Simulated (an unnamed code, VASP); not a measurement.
**Rb3Li9Sb2: VASP beside the unnamed code**

```
CELL_PARAMETERS angstrom
3.52485 6.10522 0.00000
-3.52485 6.10522 0.00000
0.00000 0.00000 10.23368
ATOMIC_POSITIONS crystal
Rb 0.33333 0.33333 0.27780
Rb 0.66667 0.66667 0.72220
Rb 0.00000 0.00000 0.00000
Li 0.36333 0.81834 0.38549
Li 0.81833 0.36333 0.38549
Li 0.81834 0.81833 0.38549
Li 0.18167 0.18166 0.61451
Li 0.18166 0.63667 0.61451
Li 0.63667 0.18167 0.61451
Li 0.49989 0.50011 0.00000
Li 0.00000 0.49989 0.00000
Li 0.50011 0.00000 0.00000
Sb 0.33333 0.33333 0.83272
Sb 0.66667 0.66667 0.16728
```

The cell was built by a generator and needn't be a form met in nature.

Alike in both runs: functional r2SCAN; k mesh 5 × 5 × 4; no spin polarisation.

The unnamed code relaxed the structure, and its values are those at the end. VASP's run is a single point on that final structure, the one shown.

|  | VASP | unnamed code |
| --- | --- | --- |
| version | VASP 6.6.1 | unnamed code |
| potentials or method | VASP PAW PBE potentials, release 64 (Rb_sv, Li_sv, Sb) | PAW plane waves |
| plane-wave cutoff (eV) | 520 | 500 |
| occupations | fermi-dirac, width 0.1 eV | fermi-dirac |
| valence electrons in the cell | 64 | 84 |

VASP gave:

* rms of the force components (eV/Å): 0.005

**Question.** Which values does the unnamed code return?

**Answer.** rms of the force components (eV/Å): 0.001.

The two sets of potentials don't hold the same shells in valence. The unnamed code warned: «structure_snapped_to_symmetry».

Caveats: the PAW data sets were made with another functional, which shifts forces and pressure a little (VASP). The runs have no spin-orbit coupling, so splittings on Sb are missing.

Cost of the runs:

- unnamed code: 22 min of wall time on 2 threads of an Arm Neoverse N1, started by `dft run input.yaml --threads 2 --pin off --max-ram 3584MiB --backend cpu --events-out ev --progress --plain --runs-dir out`.

Each time is that of a single run on a host shared with other jobs, which can slow it. The unnamed code's time covers its whole relaxation, of 14 steps. The unnamed code was a development build. These times show the scale of the cost.
